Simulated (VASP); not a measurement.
Output of a VASP run:

File OSZICAR:
```
       N       E                     dE             d eps       ncg     rms          rms(c)
DAV:   1    -0.799088061219E+02   -0.79909E+02   -0.57433E-03  9686   0.108E+00    0.944E-01
DAV:   2    -0.804438197883E+02   -0.53501E+00   -0.16144E+00  8879   0.157E+01    0.843E+00
DAV:   3    -0.799034274020E+02    0.54039E+00   -0.10657E+00  8009   0.141E+01    0.105E+00
DAV:   4    -0.799045176267E+02   -0.10902E-02   -0.33928E-02  7044   0.209E+00    0.391E-01
DAV:   5    -0.799049658227E+02   -0.44820E-03   -0.36810E-03  5373   0.553E-01    0.246E-01
DAV:   6    -0.799049580344E+02    0.77883E-05   -0.42692E-04  6787   0.354E-01    0.204E-01
DAV:   7    -0.799048897031E+02    0.68331E-04   -0.25078E-04  7252   0.282E-01    0.108E-01
DAV:   8    -0.799048911237E+02   -0.14206E-05   -0.16136E-04  5934   0.197E-01    0.100E-01
DAV:   9    -0.799048826155E+02    0.85083E-05   -0.40492E-05  7308   0.932E-02    0.870E-02
DAV:  10    -0.799048713138E+02    0.11302E-04   -0.20143E-05  6720   0.849E-02    0.615E-02
DAV:  11    -0.799048551384E+02    0.16175E-04   -0.19814E-05  5286   0.575E-02    0.180E-02
DAV:  12    -0.799048564629E+02   -0.13245E-05   -0.41883E-06  4798   0.231E-02    0.111E-02
DAV:  13    -0.799048572366E+02   -0.77367E-06   -0.11896E-06  3307   0.120E-02
   1 F= -.79904857E+02 E0= -.79902025E+02  d E =-.849721E-02  mag=    24.4751
```

### OUTCAR
```
------------------------ aborting loop because EDIFF is reached ----------------------------------------
  FORCE on cell =-STRESS in cart. coord.  units (eV):
  Direction    XX          YY          ZZ          XY          YZ          ZX
  --------------------------------------------------------------------------------------
  Total       -2.1926451     -2.1926451     -0.1257279      0.0000000      0.0000000     -0.0000000
  in kB      -15.0965199    -15.0965199     -0.8656455      0.0000000      0.0000000     -0.0000000
  external PRESSURE =     -10.3528951 kB  Pullay stress =       0.0000000 kB
  volume of cell :      232.70
      direct lattice vectors                 reciprocal lattice vectors
     2.833731041  0.000000000  0.000000000     0.352891642  0.000000000  0.000000000
     0.000000000  2.833731041  0.000000000     0.000000000  0.352891642  0.000000000
     0.000000000  0.000000000 28.979096184     0.000000000  0.000000000  0.034507632
 POSITION                                       TOTAL-FORCE (eV/Angst)
 -----------------------------------------------------------------------------------
      1.41687      0.00000      8.09861        -0.000000      0.000000      0.004792
      0.00000      1.41687      9.48544        -0.000000      0.000000     -0.007399
      1.41687      0.00000     10.94676        -0.000000      0.000000     -0.022110
      0.00000      1.41687     12.37459        -0.000000     -0.000000     -0.014362
      1.41687      0.00000     13.78163         0.000000      0.000000     -0.005911
      0.00000      1.41687     15.19746        -0.000000      0.000000      0.005911
      1.41687      0.00000     16.60451         0.000000      0.000000      0.014362
      0.00000      1.41687     18.03234         0.000000     -0.000000      0.022110
      1.41687      0.00000     19.49365        -0.000000      0.000000      0.007399
      0.00000      1.41687     20.88048        -0.000000     -0.000000     -0.004792
 -----------------------------------------------------------------------------------
    total drift:                               -0.000000      0.000000      0.000000
  FREE ENERGIE OF THE ION-ELECTRON SYSTEM (eV)
  ---------------------------------------------------
  free  energy   TOTEN  =       -79.9048572366 eV

  energy  without entropy=      -79.8963600282  energy(sigma->0) =      -79.90202483

 total charge

# of ion       s       p       d       tot
------------------------------------------
    1        0.458   0.340   6.142   6.940
    2        0.481   0.518   6.264   7.262
    3        0.481   0.526   6.220   7.227
    4        0.485   0.536   6.245   7.266
    5        0.488   0.543   6.241   7.271
    6        0.488   0.543   6.241   7.271
    7        0.485   0.536   6.245   7.266
    8        0.481   0.526   6.220   7.227
    9        0.481   0.518   6.264   7.262
   10        0.458   0.340   6.142   6.940
--------------------------------------------------
tot          4.784   4.925  62.222  71.931

 magnetization (x)

# of ion       s       p       d       tot
------------------------------------------
    1        0.007  -0.001   2.936   2.942
    2       -0.019  -0.053   2.403   2.331
    3       -0.011  -0.054   2.479   2.414
    4       -0.015  -0.058   2.298   2.225
    5       -0.014  -0.058   2.259   2.188
    6       -0.014  -0.058   2.259   2.188
    7       -0.015  -0.058   2.298   2.225
    8       -0.011  -0.054   2.479   2.414
    9       -0.019  -0.053   2.403   2.331
   10        0.007  -0.001   2.936   2.942
--------------------------------------------------
tot         -0.104  -0.448  24.749  24.197
```
(Selected blocks of OUTCAR.)

### POSCAR
```
Fe(100) slab
1
    2.8337310408     0.0000000000     0.0000000000
    0.0000000000     2.8337310408     0.0000000000
    0.0000000000     0.0000000000    28.9790961838
Fe
10
Direct
  0.5000000000   1.0000000000   0.2794639871
  1.0000000000   0.5000000000   0.3273202304
  0.5000000000   1.0000000000   0.3777466745
  1.0000000000   0.5000000000   0.4270177669
  0.5000000000   0.0000000000   0.4755715220
  1.0000000000   0.5000000000   0.5244284780
  0.5000000000   1.0000000000   0.5729822331
  1.0000000000   0.5000000000   0.6222533255
  0.5000000000   1.0000000000   0.6726797696
  1.0000000000   0.5000000000   0.7205360129
```

Task: Write an INCAR and KPOINTS that could have produced this output.

Result: This is not unique; one that fits is the input of the run itself, PBE GGA, plane waves, VASP's PBE PAW potentials (set 64).

KPOINTS:
```
kpoints
0
G
  10 10 1
0 0 0
```

INCAR:
```
# general
SYSTEM  = Fe(100) slab
PREC    = Normal
ENCUT   = 400
LREAL   = .FALSE.
LASPH   = .TRUE.

# electronic loop
EDIFF   = 1E-6   # SCF stop (eV)
NELM    = 100   # most electronic steps
NELMIN  = 4
ALGO    = Normal
LMAXMIX = 4

# smearing
ISMEAR  = 1   # Methfessel-Paxton
SIGMA   = 0.1

# functional
GGA     = PE   # PBE

# spin
ISPIN   = 2   # spin-polarised
MAGMOM  = 2.5 2.5 2.5 2.5 2.5 2.5 2.5 2.5 2.5 2.5

# output
LWAVE   = .FALSE.
LCHARG  = .FALSE.
LORBIT  = 11   # lm-projected
LVHAR   = .TRUE.

# other
LDIPOL  = .TRUE.
IDIPOL  = 3
DIPOL   = 0.5 0.5 0.5
```

POTCAR, in this order: Fe (PBE.64 set). Program: vasp_std. Read from the step before: WAVECAR.

The cell is a thin slab with vacuum, built from Fe (bcc): (100) face.
